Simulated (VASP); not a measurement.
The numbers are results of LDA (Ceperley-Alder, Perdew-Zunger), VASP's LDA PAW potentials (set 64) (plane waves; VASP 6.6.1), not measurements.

A VASP calculation is set up with these files.

**KPOINTS**
```
K-points
0
G
  6 6 1
```

File POSCAR:
```
P
1.0
  5.6129240000   0.0000000000   0.0000000000
  0.0000000000  10.9300800000   0.0000000000
  0.0000000000   0.0000000000  18.4755000000
P
16
Cart
  4.3486577724   6.5400680184   8.3249124960
  0.3403059692   9.8766498197   7.4681850855
  2.5210728792   9.8755021613   7.0271933760
  2.1787125798   6.5363736514   8.8044625740
  5.3238808657   1.0392647966   6.9901315230
  4.9896256286   4.4526741302   8.8268364045
  1.5496721872   4.3812788477   8.3201827680
  3.1219588451   1.0268372957   7.4894873370
  2.3759282775   6.5037255024  11.0141323740
  4.0080823828   9.8584512365  10.1137473570
  0.5608265273   9.9088498354   9.6776701305
  0.2923435336   6.5131144411  11.4610362435
  3.3935513987   1.0280286744   9.6296338305
  3.0558666650   4.4083854461  11.4978948660
  5.2419995304   4.4730477994  11.0222985450
  1.2538374148   1.0183774138  10.1361950895
```

INCAR:
```
SYSTEM = P
PREC = Accurate
ENCUT = 180
EDIFF = 1E-04
NELM = 100
ALGO = Normal
LREAL = Auto
LASPH = .TRUE.
ISMEAR = 0
SIGMA = 0.136
LWAVE = .FALSE.
LCHARG = .FALSE.
ISIF = 2
IBRION = 2
NSW = 50
EDIFFG = -0.01
```

POTCAR, in this order: P (LDA.64 set). Program: vasp_std.

The run wrote:

OSZICAR:
```
...
DAV:   5    -0.907856624478E+02   -0.10003E-03   -0.20634E-04  1599   0.567E-02    0.546E-02
DAV:   6    -0.907856781615E+02   -0.15714E-04   -0.36445E-05  1336   0.230E-02
  35 F= -.90785678E+02 E0= -.90782909E+02  d E =-.322412E-01
       N       E                     dE             d eps       ncg     rms          rms(c)
DAV:   1    -0.907567601808E+02    0.28902E-01   -0.13366E+01  1960   0.126E+01    0.188E+00
DAV:   2    -0.908105232409E+02   -0.53763E-01   -0.64756E-01  2664   0.265E+00    0.940E-01
DAV:   3    -0.908067511799E+02    0.37721E-02   -0.14749E-02  2847   0.438E-01    0.668E-01
DAV:   4    -0.908050944378E+02    0.16567E-02   -0.63870E-03  2448   0.260E-01    0.231E-01
DAV:   5    -0.908053909829E+02   -0.29655E-03   -0.97016E-04  2424   0.112E-01    0.110E-01
DAV:   6    -0.908054226042E+02   -0.31621E-04   -0.71269E-05  1488   0.331E-02
  36 F= -.90805423E+02 E0= -.90804951E+02  d E =-.519856E-01
       N       E                     dE             d eps       ncg     rms          rms(c)
DAV:   1    -0.908114530309E+02   -0.60620E-02   -0.19642E-01  1994   0.153E+00    0.189E-01
DAV:   2    -0.908121984515E+02   -0.74542E-03   -0.92923E-03  2735   0.315E-01    0.123E-01
DAV:   3    -0.908121433374E+02    0.55114E-04   -0.15858E-04  1612   0.500E-02
  37 F= -.90812143E+02 E0= -.90811813E+02  d E =-.672073E-02
       N       E                     dE             d eps       ncg     rms          rms(c)
DAV:   1    -0.908227703579E+02   -0.10572E-01   -0.17200E+00  1960   0.453E+00    0.562E-01
DAV:   2    -0.908289242552E+02   -0.61539E-02   -0.78023E-02  2719   0.912E-01    0.354E-01
DAV:   3    -0.908285276031E+02    0.39665E-03   -0.17181E-03  2719   0.147E-01    0.250E-01
DAV:   4    -0.908284021884E+02    0.12541E-03   -0.54093E-04  2104   0.776E-02    0.110E-01
DAV:   5    -0.908284809839E+02   -0.78795E-04   -0.13262E-04  1445   0.433E-02
  38 F= -.90828481E+02 E0= -.90828370E+02  d E =-.230584E-01
       N       E                     dE             d eps       ncg     rms          rms(c)
DAV:   1    -0.908170809790E+02    0.11321E-01   -0.69310E+00  1960   0.908E+00    0.114E+00
DAV:   2    -0.908430484815E+02   -0.25968E-01   -0.32210E-01  2719   0.185E+00    0.690E-01
DAV:   3    -0.908416575577E+02    0.13909E-02   -0.69673E-03  2768   0.296E-01    0.489E-01
DAV:   4    -0.908409643385E+02    0.69322E-03   -0.20113E-03  2456   0.147E-01    0.227E-01
DAV:   5    -0.908411420252E+02   -0.17769E-03   -0.57772E-04  2320   0.786E-02    0.776E-02
DAV:   6    -0.908411725838E+02   -0.30559E-04   -0.46501E-05  1472   0.270E-02
  39 F= -.90841173E+02 E0= -.90841162E+02  d E =-.357500E-01
       N       E                     dE             d eps       ncg     rms          rms(c)
DAV:   1    -0.908537240387E+02   -0.12582E-01   -0.16382E-01  2004   0.137E+00    0.347E-01
DAV:   2    -0.908548939448E+02   -0.11699E-02   -0.13544E-02  2600   0.379E-01    0.850E-02
DAV:   3    -0.908548451501E+02    0.48795E-04   -0.38958E-04  2032   0.748E-02
  40 F= -.90854845E+02 E0= -.90854836E+02  d E =-.136726E-01
       N       E                     dE             d eps       ncg     rms          rms(c)
DAV:   1    -0.908685781527E+02   -0.13684E-01   -0.14670E+00  1996   0.410E+00    0.107E+00
DAV:   2    -0.908787554086E+02   -0.10177E-01   -0.11780E-01  2560   0.113E+00    0.254E-01
DAV:   3    -0.908783033419E+02    0.45207E-03   -0.39555E-03  2848   0.229E-01    0.189E-01
DAV:   4    -0.908782252412E+02    0.78101E-04   -0.69560E-04  2344   0.932E-02
  41 F= -.90878225E+02 E0= -.90878220E+02  d E =-.370527E-01
       N       E                     dE             d eps       ncg     rms          rms(c)
DAV:   1    -0.908789124618E+02   -0.60912E-03   -0.19396E-01  2006   0.149E+00    0.403E-01
DAV:   2    -0.908802060059E+02   -0.12935E-02   -0.15586E-02  2624   0.407E-01    0.967E-02
DAV:   3    -0.908801491826E+02    0.56823E-04   -0.48251E-04  2183   0.831E-02
  42 F= -.90880149E+02 E0= -.90880145E+02  d E =-.389766E-01
       N       E                     dE             d eps       ncg     rms          rms(c)
DAV:   1    -0.908856085621E+02   -0.54026E-02   -0.13019E-01  1971   0.124E+00    0.240E-01
DAV:   2    -0.908862521115E+02   -0.64355E-03   -0.86775E-03  2664   0.301E-01    0.867E-02
DAV:   3    -0.908862341384E+02    0.17973E-04   -0.22093E-04  1712   0.596E-02
  43 F= -.90886234E+02 E0= -.90886230E+02  d E =-.608496E-02
       N       E                     dE             d eps       ncg     rms          rms(c)
DAV:   1    -0.908888425966E+02   -0.25905E-02   -0.11683E+00  1960   0.373E+00    0.715E-01
DAV:   2    -0.908946684457E+02   -0.58258E-02   -0.77260E-02  2656   0.896E-01    0.247E-01
DAV:   3    -0.908944891036E+02    0.17934E-03   -0.22812E-03  2736   0.174E-01    0.178E-01
DAV:   4    -0.908944357043E+02    0.53399E-04   -0.29126E-04  1688   0.618E-02
  44 F= -.90894436E+02 E0= -.90894433E+02  d E =-.142865E-01
       N       E                     dE             d eps       ncg     rms          rms(c)
DAV:   1    -0.908976746380E+02   -0.31855E-02   -0.22019E-01  1966   0.162E+00    0.357E-01
DAV:   2    -0.908989472476E+02   -0.12726E-02   -0.14581E-02  2568   0.400E-01    0.973E-02
DAV:   3    -0.908988929607E+02    0.54287E-04   -0.44439E-04  2112   0.790E-02
  45 F= -.90898893E+02 E0= -.90898891E+02  d E =-.445726E-02
       N       E                     dE             d eps       ncg     rms          rms(c)
DAV:   1    -0.908990700678E+02   -0.12282E-03   -0.33808E-01  1962   0.200E+00    0.430E-01
DAV:   2    -0.909009590817E+02   -0.18890E-02   -0.21609E-02  2560   0.488E-01    0.128E-01
DAV:   3    -0.909008665179E+02    0.92564E-04   -0.69877E-04  2376   0.970E-02
  46 F= -.90900867E+02 E0= -.90900865E+02  d E =-.643081E-02
       N       E                     dE             d eps       ncg     rms          rms(c)
DAV:   1    -0.909027949821E+02   -0.18359E-02   -0.22540E-01  1973   0.163E+00    0.303E-01
DAV:   2    -0.909039028968E+02   -0.11079E-02   -0.13476E-02  2576   0.385E-01    0.121E-01
DAV:   3    -0.909038616799E+02    0.41217E-04   -0.44896E-04  2056   0.772E-02
  47 F= -.90903862E+02 E0= -.90903860E+02  d E =-.299516E-02
       N       E                     dE             d eps       ncg     rms          rms(c)
DAV:   1    -0.909027330964E+02    0.11698E-02   -0.61057E-01  1970   0.268E+00    0.492E-01
DAV:   2    -0.909057390623E+02   -0.30060E-02   -0.36210E-02  2568   0.630E-01    0.195E-01
DAV:   3    -0.909056259722E+02    0.11309E-03   -0.12806E-03  2760   0.126E-01    0.139E-01
DAV:   4    -0.909055840654E+02    0.41907E-04   -0.15552E-04  1520   0.486E-02
  48 F= -.90905584E+02 E0= -.90905583E+02  d E =-.471755E-02
       N       E                     dE             d eps       ncg     rms          rms(c)
DAV:   1    -0.909072520269E+02   -0.16261E-02   -0.87071E-02  1966   0.102E+00    0.142E-01
DAV:   2    -0.909075841245E+02   -0.33210E-03   -0.45327E-03  2632   0.222E-01    0.733E-02
DAV:   3    -0.909075745592E+02    0.95652E-05   -0.13072E-04  1591   0.443E-02
  49 F= -.90907575E+02 E0= -.90907573E+02  d E =-.199049E-02
       N       E                     dE             d eps       ncg     rms          rms(c)
DAV:   1    -0.909092427891E+02   -0.16587E-02   -0.80421E-01  1962   0.308E+00    0.421E-01
DAV:   2    -0.909125912055E+02   -0.33484E-02   -0.41777E-02  2584   0.676E-01    0.232E-01
DAV:   3    -0.909124511229E+02    0.14008E-03   -0.13191E-03  2720   0.130E-01    0.168E-01
DAV:   4    -0.909123843543E+02    0.66769E-04   -0.15526E-04  1520   0.471E-02
  50 F= -.90912384E+02 E0= -.90912383E+02  d E =-.680029E-02
```

OUTCAR:
```
------------------------ aborting loop because EDIFF is reached ----------------------------------------
  FORCE on cell =-STRESS in cart. coord.  units (eV):
  Direction    XX          YY          ZZ          XY          YZ          ZX
  --------------------------------------------------------------------------------------
  Total      -26.4071180    -13.0966315     -5.8070053      0.0528534      0.0611079      0.2505830
  in kB      -37.3269827    -18.5123472     -8.2083166      0.0747093      0.0863772      0.3542040
  external PRESSURE =     -21.3492155 kB  Pullay stress =       0.0000000 kB
  volume of cell :     1133.47
      direct lattice vectors                 reciprocal lattice vectors
     5.612924000  0.000000000  0.000000000     0.178160260  0.000000000  0.000000000
     0.000000000 10.930080000  0.000000000     0.000000000  0.091490639  0.000000000
     0.000000000  0.000000000 18.475500000     0.000000000  0.000000000  0.054125734
 POSITION                                       TOTAL-FORCE (eV/Angst)
 -----------------------------------------------------------------------------------
      4.75021      6.76042      9.01659        -0.022749     -0.030872      0.021765
      0.80979      9.68411      7.58035         0.036201     -0.000229     -0.030257
      3.08693      9.96210      7.30995        -0.019609     -0.025970      0.040943
      2.50687      6.48215      8.70570        -0.056793     -0.024800      0.027339
      0.28772      0.94862      7.33604        -0.061114     -0.007452     -0.016665
      5.31864      4.53221      8.67867        -0.050743      0.037016     -0.014675
      1.95323      4.24941      8.99009        -0.060987      0.038684     -0.047586
      3.61633      1.21498      7.62180         0.031952      0.015144     -0.001705
      1.94656      6.72149     10.87748        -0.017399     -0.018002      0.008015
      3.61725      9.64702      9.47784         0.038187      0.018058     -0.087387
      0.25429      9.89223      9.75071         0.079892      0.025848      0.044920
      5.29302      6.42355     11.17562         0.012734     -0.012936     -0.026700
      3.06297      0.95045      9.79020         0.046911     -0.034361     -0.010869
      2.48500      4.53014     11.14983         0.034838      0.012226      0.035673
      4.75862      4.24038     10.83770        -0.035428      0.031151      0.058721
      0.80893      1.20134      9.50541         0.044107     -0.023505     -0.001530
 -----------------------------------------------------------------------------------
    total drift:                               -0.000845      0.002974      0.002720
  FREE ENERGIE OF THE ION-ELECTRON SYSTEM (eV)
  ---------------------------------------------------
  free  energy   TOTEN  =       -90.9123843543 eV

  energy  without entropy=      -90.9123821904  energy(sigma->0) =      -90.91238327
```
(Selected blocks of OUTCAR.)

### CONTCAR
```
P
   1.00000000000000
     5.6129239999999996    0.0000000000000000    0.0000000000000000
     0.0000000000000000   10.9300800000000002    0.0000000000000000
     0.0000000000000000    0.0000000000000000   18.4755000000000003
  P
    16
Direct
     0.8462981831242316    0.6185155273721136    0.4880297013931607
     0.1442715120355552    0.8860051457480945    0.4102920979868366
     0.5499676344175156    0.9114389690379129    0.3956566052352417
     0.4466241862610126    0.5930564672223119    0.4712023150681560
     0.0512596176981012    0.0867902820288011    0.3970687761565446
     0.9475696187204132    0.4146548377251867    0.4697394369153735
     0.3479880501923625    0.3887813204737104    0.4865951649155663
     0.6442857112686318    0.1111595544743462    0.4125357162515088
     0.3467994182168080    0.6149538697792603    0.5887517260908065
     0.6444500143069961    0.8826121525709791    0.5129951688122539
     0.0453037429321278    0.9050465757241924    0.5277645842173716
     0.9430055237230844    0.5876949629904753    0.6048884370175829
     0.5456995757129630    0.0869577167310901    0.5299016559983469
     0.4427274101955892    0.4144650388631569    0.6034925997547920
     0.8477970508181656    0.3879553656666279    0.5865985405430389
     0.1441187503764456    0.1099112135917506    0.5144874736434282
```

File stdout:
```
...
 curvature:  -2.07 expect dE=-0.512E-02 dE for cont linesearch -0.151E-08
 trial: gam= 0.58079 g(F)=  0.248E-02 g(S)=  0.000E+00 ort = 0.232E-05 (trialstep = 0.150E+01)
 search vector abs. value=  0.496E-02
 bond charge predicted
       N       E                     dE             d eps       ncg     rms          rms(c)
DAV:   1    -0.909027949821E+02   -0.18359E-02   -0.22540E-01  1973   0.163E+00    0.303E-01
DAV:   2    -0.909039028968E+02   -0.11079E-02   -0.13476E-02  2576   0.385E-01    0.121E-01
DAV:   3    -0.909038616799E+02    0.41217E-04   -0.44896E-04  2056   0.772E-02
  47 F= -.90903862E+02 E0= -.90903860E+02  d E =-.299516E-02
 trial-energy change:   -0.002995  1 .order   -0.003013   -0.003716   -0.002311
 step:   3.9632(harm=  3.9632)  dis= 0.01657  next Energy=   -90.905780 (dE=-0.491E-02)
 bond charge predicted
       N       E                     dE             d eps       ncg     rms          rms(c)
DAV:   1    -0.909027330964E+02    0.11698E-02   -0.61057E-01  1970   0.268E+00    0.492E-01
DAV:   2    -0.909057390623E+02   -0.30060E-02   -0.36210E-02  2568   0.630E-01    0.195E-01
DAV:   3    -0.909056259722E+02    0.11309E-03   -0.12806E-03  2760   0.126E-01    0.139E-01
DAV:   4    -0.909055840654E+02    0.41907E-04   -0.15552E-04  1520   0.486E-02
  48 F= -.90905584E+02 E0= -.90905583E+02  d E =-.471755E-02
 curvature:  -3.96 expect dE=-0.181E-01 dE for cont linesearch -0.541E-06
 trial: gam= 1.83279 g(F)=  0.456E-02 g(S)=  0.000E+00 ort =-0.260E-04 (trialstep = 0.468E+00)
 search vector abs. value=  0.211E-01
 bond charge predicted
       N       E                     dE             d eps       ncg     rms          rms(c)
DAV:   1    -0.909072520269E+02   -0.16261E-02   -0.87071E-02  1966   0.102E+00    0.142E-01
DAV:   2    -0.909075841245E+02   -0.33210E-03   -0.45327E-03  2632   0.222E-01    0.733E-02
DAV:   3    -0.909075745592E+02    0.95652E-05   -0.13072E-04  1591   0.443E-02
  49 F= -.90907575E+02 E0= -.90907573E+02  d E =-.199049E-02
 ZBRENT: can't locate minimum, use default step
 trial-energy change:   -0.001990  1 .order   -0.002007   -0.002110   -0.001905
 step:   1.8700(harm=  4.8016)  dis= 0.01385  next Energy=   -90.916420 (dE=-0.108E-01)
 bond charge predicted
       N       E                     dE             d eps       ncg     rms          rms(c)
DAV:   1    -0.909092427891E+02   -0.16587E-02   -0.80421E-01  1962   0.308E+00    0.421E-01
DAV:   2    -0.909125912055E+02   -0.33484E-02   -0.41777E-02  2584   0.676E-01    0.232E-01
DAV:   3    -0.909124511229E+02    0.14008E-03   -0.13191E-03  2720   0.130E-01    0.168E-01
DAV:   4    -0.909123843543E+02    0.66769E-04   -0.15526E-04  1520   0.471E-02
  50 F= -.90912384E+02 E0= -.90912383E+02  d E =-.680029E-02
 curvature:  -6.10 expect dE=-0.185E-01 dE for cont linesearch -0.270E-02
 ZBRENT: increasing intervall
 opt :   4.6751  next Energy=   -90.918124 (dE=-0.125E-01)
```

Convergence was not reached.

The run did not end as a converged relaxation. At this cut-off the stress carries a Pulay error, which pulls relaxed volumes low. The cell holds a wide vacuum, so values per volume refer to the whole cell.

The cell is a hypothetical thin slab with vacuum, cut from black phosphorus across its layers. It holds separate narrow ribbons with broken bonds at their edges, not a phosphorene sheet, and the atoms rearrange strongly during the relaxation.
